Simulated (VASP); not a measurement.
Level of theory: PBE GGA, VASP's PBE PAW potentials (set 64) (plane waves; VASP).

VASP ran on this input.

**POSCAR**
```
Au, (111) planes slid
1
    2.8849960000     0.0000000000     0.0000000000
   -1.4424980000     2.4984800000     0.0000000000
   -1.4424980000    -0.8328270000    21.2003020000
Au
9
Direct
  0.0049303037   0.0024646518   0.0073949555
  0.7448826277   0.3724418139   0.1173244416
  0.4842601001   0.7421300501   0.2263901502
  0.2236008577   0.1117999288   0.3354007865
  0.9630300000   0.4815150000   0.4445440000
  0.7024581423   0.8512290712   0.5536882135
  0.4417988999   0.2208999499   0.6626988498
  0.1811763723   0.5905881861   0.7717645584
  0.9211296963   0.9605643482   0.8816940445
```

### INCAR
```
! general
SYSTEM  = Au, (111) planes slid
PREC    = Normal
ENCUT   = 400   ! plane-wave cut-off (eV)
LREAL   = Auto
LASPH   = .TRUE.   ! aspherical one-centre terms
SYMPREC = 1E-4

! electronic loop
EDIFF   = 1E-6   ! SCF stop (eV)
NELM    = 100   ! most electronic steps
NELMIN  = 4
ALGO    = Normal   ! blocked Davidson
LMAXMIX = 6   ! l cut-off of mixed one-centre charges

! smearing
ISMEAR  = 1   ! Methfessel-Paxton
SIGMA   = 0.1

! functional
GGA     = PE   ! PBE

! output
LWAVE   = .FALSE.
LCHARG  = .FALSE.
LORBIT  = 11   ! lm-projected
LVHAR   = .TRUE.
```

### KPOINTS
```
Automatic
0
G
14 14 2
0 0 0
```

POTCAR, in this order: Au (PBE.64 set). Program: vasp_std. Read from the step before: WAVECAR.

Output of the run:

OSZICAR:
```
       N       E                     dE             d eps       ncg     rms          rms(c)
DAV:   1    -0.284571304542E+02   -0.28457E+02   -0.32362E-03 15879   0.493E-01    0.128E-01
DAV:   2    -0.284615705046E+02   -0.44401E-02   -0.47154E-02 17182   0.193E+00    0.421E-01
DAV:   3    -0.284565466127E+02    0.50239E-02   -0.25225E-02 17906   0.138E+00    0.165E-02
DAV:   4    -0.284565553972E+02   -0.87845E-05   -0.12402E-04 13380   0.497E-02    0.359E-03
DAV:   5    -0.284565556919E+02   -0.29469E-06   -0.24993E-06  9702   0.857E-03
   1 F= -.28456556E+02 E0= -.28456188E+02  d E =-.110232E-02
```

**OUTCAR**
```
------------------------ aborting loop because EDIFF is reached ----------------------------------------
  FORCE on cell =-STRESS in cart. coord.  units (eV):
  Direction    XX          YY          ZZ          XY          YZ          ZX
  --------------------------------------------------------------------------------------
  Total        9.5933170      9.5933183     12.5191791      0.0000000     -0.0000002      0.0000000
  in kB      100.5810665    100.5810806    131.2572479      0.0000000     -0.0000021      0.0000000
  external PRESSURE =     110.8064650 kB  Pullay stress =       0.0000000 kB
  volume of cell :      152.81
      direct lattice vectors                 reciprocal lattice vectors
     2.884996000  0.000000000  0.000000000     0.346620931  0.200121674  0.031446096
    -1.442498000  2.498480000  0.000000000     0.000000000  0.400243348  0.015723053
    -1.442498000 -0.832827000 21.200302000     0.000000000  0.000000000  0.047169139
 POSITION                                       TOTAL-FORCE (eV/Angst)
 -----------------------------------------------------------------------------------
      0.00000     -0.00000      0.15678        -0.000000      0.000000     -0.006884
      1.44250      0.83283      2.48731        -0.000000      0.000000     -0.007058
     -0.00000      1.66565      4.79954         0.000000      0.000000     -0.001206
      0.00000     -0.00000      7.11060        -0.000000     -0.000000      0.005298
      1.44250      0.83283      9.42447         0.000000     -0.000000     -0.000000
     -0.00000      1.66565     11.73836         0.000000      0.000000     -0.005298
     -0.00000      0.00000     14.04942        -0.000000     -0.000000      0.001206
     -1.44250      0.83283     16.36164         0.000000     -0.000000      0.007058
      0.00000      1.66565     18.69218         0.000000     -0.000000      0.006884
 -----------------------------------------------------------------------------------
    total drift:                               -0.000589      0.000358      0.003275
  FREE ENERGIE OF THE ION-ELECTRON SYSTEM (eV)
  ---------------------------------------------------
  free  energy   TOTEN  =       -28.4565556919 eV

  energy  without entropy=      -28.4554533754  energy(sigma->0) =      -28.45618825

 total charge

# of ion       s       p       d       tot
------------------------------------------
    1        0.557   0.339   8.760   9.655
    2        0.547   0.369   8.768   9.684
    3        0.546   0.375   8.768   9.690
    4        0.547   0.375   8.769   9.690
    5        0.547   0.374   8.769   9.690
    6        0.547   0.375   8.769   9.690
    7        0.546   0.375   8.768   9.690
    8        0.547   0.369   8.768   9.684
    9        0.557   0.339   8.760   9.655
--------------------------------------------------
tot          4.939   3.291  78.899  87.129
```
(Selected blocks of OUTCAR.)

The cell is a supercell, built from Au (fcc).
